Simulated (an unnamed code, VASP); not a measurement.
## Cross-check of SiTe2 (1T-SiTe2 monolayer) between VASP and the unnamed code

Aim: how closely do two programs agree when they are given the same cell, functional and k mesh? Of the first pair: The structure shown is the start of the unnamed-code relaxation below; VASP solves that cell, so the two are compared at the walk's first step.

Program: the unnamed code. Level of theory: plane waves, with VASP 6.6.1 beside it; PBE with D3(BJ). Results are calculated unless marked as measured.

## 1. The starting structure

The cell holds 3 atoms: 2 Te and 1 Si. Its edges and angles: a = 3.423 Å, b = 3.423 Å, c = 36.421 Å, α = 90.0°, β = 90.0°, γ = 120.0°. Vacuum lies along c.

Structure file:

```cif
data_structure
_symmetry_space_group_name_H-M 'P 1'
_symmetry_Int_Tables_number 1
_cell_length_a 3.4226
_cell_length_b 3.4226
_cell_length_c 36.4206
_cell_angle_alpha 90.000
_cell_angle_beta 90.000
_cell_angle_gamma 120.000
_cell_volume 369.48
loop_
_atom_site_label
_atom_site_type_symbol
_atom_site_fract_x
_atom_site_fract_y
_atom_site_fract_z
_atom_site_occupancy
Te1 Te 0.66667 0.33333 0.46265 1
Te2 Te 0.33333 0.66667 0.53735 1
Si3 Si 0.00000 0.00000 0.50000 1
```

## 2. The unnamed code: relaxation, PBE with D3(BJ)

The unnamed code runs on its default PAW (the set named soft_2) files.

The two programs are compared at the cell with which this relaxation starts, whose forces are those of its first step.

Input file input.yaml:

```yaml
crystal:
  lattice:
    - [3.422597, 0.0, 0.0]
    - [-1.7112985, 2.9640559489, 0.0]
    - [0.0, 0.0, 36.4206452122]
  atoms:
    - { symbol: Te, position: [0.6666666667, 0.3333333333, 0.462649684] }
    - { symbol: Si, position: [0.0, 0.0, 0.5] }
    - { symbol: Te, position: [0.3333333333, 0.6666666667, 0.537350316] }
  periodic: [true, true, false]
kpoints:
  mp_grid: { grid: [12, 12, 1] }
hamiltonian:
  xc: pbe
  dispersion: d3bj
scf:
  occupations: { method: fermi_dirac, width: 0.05 }
  convergence: { dr2_threshold: 1.0e-09 }
relax:
  f_tol: 0.004
  max_steps: 90
  cell: {}
output:
  write_potential: true
  write_density: true
  volumetric_format: npy
```

On the command line:

```console
$ dft run input.yaml --threads 2 --pin off --max-ram 3072MiB --backend cpu --events-out ev --progress --plain --runs-dir out
```

Numbers of over 12 decimals in the logs are rounded to 6 here.

Log:

```text
Warning: relax.cell: scf.convergence.dr2_threshold = 1e-9 eV is looser than the 1.85397116186e-10 eV advised for a relaxation that steers and ends on the stress (1e-10 eV for each atom of the cell: 3, times the square of relax.cell.stress_2d_tol = 0.05 N/m over 12.7 Å (the atoms' height at the walk's start and 5 Å past either face), 3.931e-2 GPa, over a crystal's default 0.05). What an SCF threshold leaves in a stress goes as its square root, and in the free energy as the threshold itself, and one threshold admits the most on a small cell: [figures from the program's tests cut] Set scf.convergence.dr2_threshold to 1.85397116186e-10 eV or tighter. [rest of the remark cut]
Engine: dft, x86_64-unknown-linux-gnu
Pseudopotentials: kind: paw
Pseudopotential: Te, paw, valence charge 16, recommended cutoff 420 eV (normal), Te.paw
Pseudopotential: Si, paw, valence charge 4, recommended cutoff 420 eV (normal), Si.paw
Functional definition: PBE
  parameter kappa = 0.804
  parameter beta = 0.066725
  exchange = pbe_x(kappa = kappa, mu = beta*pi^2/3)
  correlation = pbe_c(beta = beta)
Crystal: 3 atoms, lattice volume = 369.479 Å³
Basis set: ecut = 420 eV, 7201 PW (Γ), exchange–correlation on 48×48×500 points (8 copies of the dense FFT grid, shifted against one another)
Bands: 22, of which v1, the nominal top of the filled ones, is band 18 counted from 1 (17 counted from 0)
Symmetry: 12 space group operations
Space group: P-3m1 (ITA 164), of the structure as read, at distance tolerance 7.2e-5 Å
k-points: 19 of 144
Non-local potential: Te, projectors of the file, l = 0: 2, l = 1: 2, l = 2: 2, l = 3: 2
Non-local potential: Si, projectors of the file, l = 0: 2, l = 1: 2, l = 2: 2
PAW form: soft (Blöchl's): semilocal exchange-correlation on the pseudo side does not see the compensation charge
PAW one-centre angular grid: Te, 590 points (default); XC on 64 Gauss nodes
PAW one-centre angular grid: Si, 110 points (default); XC on 64 Gauss nodes
Initial density: superposition of atomic densities (neutral atoms: chi_scale 0, normalization atom), corrected by the library's trained network
Initial wavefunctions: pseudopotential atomic-orbital guess
Functional: x = pbe(κ = 0.804, μ = 0.219515), c = pbe(β = 0.066725)
SCF iter   1: F=—  HF=-14593.891609 eV  |F-HF|=—  |Δ(HF+E_count)|=         —  Δρ=1.45e-3  dr2=3.86e-2  ethr=1.77e-3  ⟨swp⟩=16.7  Hψ=3882  notcnv=0
preconditioner: auto → LDOS  [insulator: Δε(μ)=0.356 eV  Ē_g=9.993 eV  σ=0.050 eV  W_gap=0.56  n_scr=20 (ndim 8)  ℏωp=7.7 eV  f_vac=0.803  D(μ)=1.62/eV (n_scr^D=10)  ε∞_Penn≈1.6  β→1.0]
SCF iter   2: F=—  HF=-14593.889909 eV  |F-HF|=—  |Δ(HF+E_count)|=   1.70e-3  Δρ=1.43e-3  dr2=2.26e-2  ethr=1.07e-4  ⟨swp⟩=4.8  Hψ=1343  notcnv=0
SCF iter   3: F=—  HF=-14593.885654 eV  |F-HF|=—  |Δ(HF+E_count)|=   4.26e-3  Δρ=3.94e-4  dr2=8.58e-4  ethr=6.28e-5  ⟨swp⟩=3.7  Hψ=1089  notcnv=0
SCF iter   4: F=—  HF=-14593.885517 eV  |F-HF|=—  |Δ(HF+E_count)|=   1.36e-4  Δρ=8.21e-5  dr2=2.44e-5  ethr=2.38e-6  ⟨swp⟩=3.4  Hψ=969  notcnv=0
SCF iter   5: F=—  HF=-14593.885557 eV  |F-HF|=—  |Δ(HF+E_count)|=   3.96e-5  Δρ=2.47e-5  dr2=3.15e-6  ethr=6.77e-8  ⟨swp⟩=4.4  Hψ=1090  notcnv=0
SCF iter   6: F=—  HF=-14593.885509 eV  |F-HF|=—  |Δ(HF+E_count)|=   4.78e-5  Δρ=6.02e-6  dr2=1.27e-7  ethr=8.76e-9  ⟨swp⟩=3.7  Hψ=1017  notcnv=0
SCF iter   7: F=—  HF=-14593.885509 eV  |F-HF|=—  |Δ(HF+E_count)|=   2.22e-7  Δρ=1.26e-6  dr2=9.37e-9  ethr=3.53e-10  ⟨swp⟩=3.3  Hψ=989  notcnv=0
SCF iter   8: F=-14593.885509 eV  HF=-14593.885509 eV  |F-HF|=2.35e-9  |Δ(HF+E_count)|=   1.45e-8  Δρ=1.89e-7  dr2=1.29e-10  ethr=2.78e-12  ⟨swp⟩=14.6  Hψ=3743  notcnv=0
SCF 1 converged in 8 iterations: F = -14593.885509 eV  dr2 = 1.29e-10
  greatest PAW one-centre occupation: 0.998 electrons in one spin orbital (limit 2), on the Te atom at site 2 (counted from 0), in its partial waves of l = 2
relax step   1: F+E_penalty+E_count = -14593.88550925 eV  Δ(F+E_penalty+E_count) = +0.000e0 eV  max|allowed force component| = 6.160e0 eV/Å  Δτ_max = 0.0000 Å  P = +25.406 N/m  Ω = 369.479 Å³  fix = [c, alpha, beta]  reactions: c +0.000 N/m  (8 SCF iters, accepted)
[...]
relax step   8: F+E_penalty+E_count = -14596.50581471 eV  Δ(F+E_penalty+E_count) = -2.019e-5 eV  max|allowed force component| = 1.855e-3 eV/Å  Δτ_max = 0.0007 Å  P = +0.006 N/m  Ω = 444.062 Å³  energy of the carried Pulay correction = -1.767e-5 eV  fix = [c, alpha, beta]  reactions: c +0.000 N/m  (5 SCF iters, accepted)
[...]
relax step   9: F+E_penalty+E_count = -14596.50583508 eV  Δ(F+E_penalty+E_count) = -2.037e-5 eV  max|allowed force component| = 1.856e-3 eV/Å  Δτ_max = 0.0000 Å  P = +0.005 N/m  Ω = 444.062 Å³  fix = [c, alpha, beta]  reactions: c +0.000 N/m  stress off target by 5.45e-3 N/m on what of the cell is left free  SCF on the basis re-selected at this cell (its energy is not comparable with the rows above)  (3 SCF iters)
basis re-selected at this cell: Δ(F+E_penalty+E_count) = -2.037e-5 eV, ΔP = -0.000 N/m vs the last step (what re-selecting the basis moved, of the pressure what is left beyond the Pulay correction that the steps carried, after the strain that the cell walked since its last selection, with what the two solves' SCF thresholds leave and, on support functions, any second-order correction that the steps lacked; it is no m [...]
WARN: The output density's exchange-correlation potential varies sharply where the density is thin. Do not read a vacuum level from v_tot or v_xc, or from such a field of the output density. On a cell that repeats whose density bears no net charge and no dipole along the vacuum's axis use v_es (v_loc + v_h of the components); under efield.dipole_correction with no amplitude use v_es + v_field, which holds any externa [...]
SCF converged after 3 iterations
Free energy (F): -14596.505835 eV
Harris-Foulkes:  -14596.505835 eV  (|F-HF|=5.26e-7)
Internal energy: -14596.493173 eV  (E = F + TS)
E sigma→0 (E₀):  -14596.499504 eV
Entropy (-TS):   -0.012662 eV (-4.221 meV/atom)
Fermi energy:    -4.735696 eV
--- Per-component energies (eV) ---
  E_band       = -989.437875
  E_kinetic    = 402.454837
  E_local      = -72217.880071  (includes V_loc(G=0)·N_el)
  E_nonlocal   = -595.778761
  E_hartree    = 36219.743846
  E_xc         = -303.969253
  E_vxc        = -255.317113  (∫ρ·V_xc dr)
  E_paw        = -9837.232424  (= ΣΔE_a)
  E_vpaw       = -762.405573  (= ΣTr[D̂ρ^β])
  E_aug_tail   = -0.000368  (compensation charges beyond the density's cutoff)
  E_ewald      = 31737.112649
  E_disp       = -0.943627  (pairwise vdW)
  E_smearing   = -0.012662  (= −TS)
  E_closure    = -0.000000  (closes the sum)
  Σ components = -14596.505835   (vs F -14596.505835, Δ=0.00e0)
--- Forces (eV/Å), atoms counted from 1 ---
  atom   1  Te     0.00000000     0.00000000     0.00185630
  atom   2  Si     0.00000000     0.00000000     0.00000000
  atom   3  Te    -0.00000000    -0.00000000    -0.00185630
  max |Σ_I F_I| component: 1.73e-18 eV/Å
--- 2D stress c σ (N/m, compression-positive) ---
        0.005451      -0.000000       0.000000
       -0.000000       0.005451      -0.000000
        0.000000      -0.000000       0.000000
  P = ½ c Tr σ = 0.0055 N/m
--- Band table (eV; the first three rows and the last of 19) ---
  k-point 0: bands = [... 14 lower, -5.2981, -5.2981, -4.7014, -4.7014, -3.3134, -1.5805, -1.4515, -1.4515]
  k-point 1: bands = [... 14 lower, -6.2496, -5.6768, -5.1851, -4.5350, -2.7790, -1.7497, -1.3384, -0.9987]
  k-point 2: bands = [... 14 lower, -6.6709, -6.2629, -6.1718, -4.5411, -3.0439, -1.5389, -0.9863, -0.4490]
  k-point 18: bands = [... 14 lower, -9.3329, -9.1840, -6.2603, -6.2603, -4.1821, -0.7508, -0.7508, -0.1982]
  the weakly bound empty levels are not read free of the cell's end (no_gap_told)
--- Relaxed structure (7 steps of the walk, 7 accepted, 2 SCFs on fresh bases) ---
  F+E_penalty+E_count = -14596.50583508 eV   max|allowed force component| = 1.856e-3 eV/Å   (the final SCF, on the basis selected at the relaxed cell)
  cell:  # Å, volume = 444.0617 Å³
    - [3.752170, 0.0, 0]
    - [-1.876085, 3.249474, 0]
    - [0, 0, 36.4206452122]
  atoms:
    - { symbol: Te, position: [0.666667, 0.333333, 0.455408] }
    - { symbol: Si, position: [0, 0, 0.5] }
    - { symbol: Te, position: [0.333333, 0.666667, 0.544592] }
```

The job ended after 47 s (2 threads of Intel Xeon Platinum 8488C (Sapphire Rapids), shared host; peak memory 0.73 GiB).

## 3. VASP: single point, PBE with D3(BJ), start cell, pair 1

The same cell, functional, mesh and smearing now go to VASP, with its own data sets.

Lines of VASP's logs that name or quote its potential files are left out.

Input file INCAR:

```
SYSTEM = SiTe2
PREC = Accurate
ENCUT = 400
EDIFF = 1E-06
NELM = 120
ISMEAR = -1
SIGMA = 0.05
LREAL = .FALSE.
ALGO = Normal
GGA = PE
IVDW = 12
NBANDS = 14
LORBIT = 11
LWAVE = .FALSE.
LCHARG = .FALSE.
ISIF = 2
LDIPOL = .TRUE.
IDIPOL = 3
DIPOL = 0.5 0.5 0.5
LVHAR = .TRUE.
LASPH = .TRUE.
GGA_COMPAT = .FALSE.
NELMDL = -8
```

Input file POSCAR:

```
SiTe2
1.0
    3.4225970000      0.0000000000      0.0000000000
   -1.7112980000      2.9640560000      0.0000000000
    0.0000000000      0.0000000000     36.4206450000
Te Si
2 1
Direct
    0.6666665281      0.3333334458      0.4626496867
    0.3333331797      0.6666665542      0.5373503133
    0.0000000000      0.0000000000      0.5000000137
```

Input file KPOINTS:

```
Automatic mesh
0
Gamma
12 12 1
0 0 0
```

PAW data sets: Te and Si (PBE family, release 64).

On the command line:

```console
$ mpirun -np 1 vasp_std
```

Log:

```text
[banner, memory and clock lines left out]
running    1 mpi-ranks, on    1 nodes
 distrk:  each k-point on    1 cores,    1 groups
 distr:  one band on    1 cores,    1 groups

 POSCAR found type information on POSCAR TeSi
 POSCAR found :  2 types and       3 ions
 LDA part: xc-table for (Slater+PW92), standard interpolation
 POSCAR, INCAR and KPOINTS ok, starting setup
 FFT: planning ... GRIDC
 FFT: planning ... GRID_SOFT
 FFT: planning ... GRID
 WAVECAR not read
 entering main loop
       N       E                     dE             d eps       ncg     rms          rms(c)
DAV:   1     0.116139914554E+03    0.11614E+03   -0.39090E+03   532   0.611E+02
DAV:   2     0.732469511067E+00   -0.11541E+03   -0.10434E+03   940   0.124E+02
DAV:   3    -0.868097125579E+01   -0.94134E+01   -0.92560E+01   724   0.473E+01
DAV:   4    -0.896765477086E+01   -0.28668E+00   -0.28553E+00   814   0.103E+01
DAV:   5    -0.897712832514E+01   -0.94736E-02   -0.94700E-02   886   0.180E+00
DAV:   6    -0.897727611078E+01   -0.14779E-03   -0.14778E-03   804   0.168E-01
DAV:   7    -0.897728565855E+01   -0.95478E-05   -0.95476E-05   862   0.352E-02
DAV:   8    -0.897728633894E+01   -0.68039E-06   -0.68060E-06   728   0.620E-03    0.168E+01
DAV:   9    -0.867458113423E+01    0.30271E+00   -0.33086E-01   694   0.387E+00    0.884E+00
DAV:  10    -0.862503686085E+01    0.49544E-01   -0.22008E-01   718   0.267E+00    0.185E+00
DAV:  11    -0.862041041633E+01    0.46264E-02   -0.24461E-02   708   0.106E+00    0.367E-01
DAV:  12    -0.862007190520E+01    0.33851E-03   -0.26670E-03   802   0.315E-01    0.266E-01
DAV:  13    -0.861967252600E+01    0.39938E-03   -0.53369E-04   750   0.136E-01    0.820E-02
DAV:  14    -0.861963295167E+01    0.39574E-04   -0.10217E-04   782   0.561E-02    0.377E-02
[...]
DAV:  18    -0.861992959851E+01   -0.15722E-03   -0.36363E-05   622   0.201E-02    0.484E-03
DAV:  19    -0.861994301599E+01   -0.13417E-04   -0.93667E-07   646   0.452E-03    0.445E-03
DAV:  20    -0.861998940601E+01   -0.46390E-04   -0.14594E-06   590   0.498E-03    0.571E-03
DAV:  21    -0.861999824974E+01   -0.88437E-05   -0.16766E-07   566   0.179E-03    0.340E-03
DAV:  22    -0.862001242196E+01   -0.14172E-04   -0.46292E-07   580   0.208E-03    0.198E-03
DAV:  23    -0.862001391435E+01   -0.14924E-05   -0.28512E-08   572   0.730E-04    0.114E-03
DAV:  24    -0.862001691009E+01   -0.29957E-05   -0.52437E-08   506   0.652E-04    0.478E-04
DAV:  25    -0.862001769766E+01   -0.78757E-06   -0.14751E-08   548   0.358E-04
   1 F= -.98171190E+01 E0= -.98114215E+01  d E =-.113951E-01
```

[end of part 1 of 2]

[Lines on the potential files, build, host, timing and source positions are cut from VASP's logs without a mark.]

[Logs are printed without paths, hosts, clocks, repeated set-up lines and the standing remarks that a program may print on its own settings, such as how far it seeks lower states.]

[Hosts, paths, dates, database ids (printed as entryN), source tags and the programs' standing remarks are cut or masked in the printed files.]

[VASP runs that did not converge can be left out without a line of their own.]
